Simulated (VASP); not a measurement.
VASP runs on HfSi₂ (space group Cmcm) share one base input (PBE GGA, plane waves, VASP's PBE PAW potentials (set 64)) and change the settings named in each case.

KPOINTS:
```
kpoints
0
gamma
7 7 7
```

### POSCAR
```
HfSi2
1
    1.8441770000    -7.3791190000     0.0000000000
    1.8441770000     7.3791190000     0.0000000000
    0.0000000000     0.0000000000     3.6902040000
Hf Si
2 4
Direct
  0.8942600000   0.1057400000   0.2500000000
  0.1057400000   0.8942600000   0.7500000000
  0.2502100000   0.7497900000   0.2500000000
  0.7497900000   0.2502100000   0.7500000000
  0.4471700000   0.5528300000   0.7500000000
  0.5528300000   0.4471700000   0.2500000000
```

### INCAR
```
SYSTEM=HfSi2
LREAL=F
ISMEAR=0   # Gaussian
GGA=PE   # PBE
EDIFF=1E-6
LWAVE=F
SIGMA=0.136   # width (eV)
LASPH=T   # aspherical one-centre terms
LMAXMIX=6   # l cut-off of mixed one-centre charges
ALGO=Normal   # blocked Davidson
ENCUT=300   # plane-wave cut-off (eV)
ISIF=2
PREC=Accurate
LCHARG=F
NELM=100   # most electronic steps
```

POTCAR, in this order: Hf_pv Si (PBE.64 set). Program: vasp_std.

| change | E(σ→0) (eV/atom) | pressure (GPa) | −TS (eV) |
|---|---|---|---|
| base run | -7.4805 | -2.83 | -0.0104 |
| GGA = PS | [?] | [?] | [?] |
| GGA_COMPAT = .FALSE., LNONCOLLINEAR = .TRUE., LSORBIT = .TRUE., MAGMOM = 0.0 0.0 0.0 0.0 0.0 0.0 0.0 0.0 0.0 0.0 0.0 0.0 0.0 0.0 0.0 0.0 0.0 0.0, program vasp_ncl | [?] | [?] | [?] |
| KPOINTS 5×5×5 Γ-centred mesh | -7.4790 | -2.61 | -0.0166 |

What belongs in the gaps?

- GGA = PS, E(σ→0) (eV/atom): -7.9746
- GGA = PS, pressure (GPa): -6.54
- GGA = PS, −TS (eV): -0.0103
- GGA_COMPAT = .FALSE., LNONCOLLINEAR = .TRUE., LSORBIT = .TRUE., MAGMOM = 0.0 0.0 0.0 0.0 0.0 0.0 0.0 0.0 0.0 0.0 0.0 0.0 0.0 0.0 0.0 0.0 0.0 0.0, program vasp_ncl, E(σ→0) (eV/atom): -7.7057
- GGA_COMPAT = .FALSE., LNONCOLLINEAR = .TRUE., LSORBIT = .TRUE., MAGMOM = 0.0 0.0 0.0 0.0 0.0 0.0 0.0 0.0 0.0 0.0 0.0 0.0 0.0 0.0 0.0 0.0 0.0 0.0, program vasp_ncl, pressure (GPa): -2.89
- GGA_COMPAT = .FALSE., LNONCOLLINEAR = .TRUE., LSORBIT = .TRUE., MAGMOM = 0.0 0.0 0.0 0.0 0.0 0.0 0.0 0.0 0.0 0.0 0.0 0.0 0.0 0.0 0.0 0.0 0.0 0.0, program vasp_ncl, −TS (eV): -0.0103

Energies of different potentials or functionals have different zeros.  Unless said otherwise, spin-orbit coupling is left out, though it shifts the bands of the heavy elements here.

The structure comes from a computed database's HfSi2 entry; how it stands against other phases isn't given here. The cell was not relaxed at this level, its lattice was scaled by up to 2.5 %.
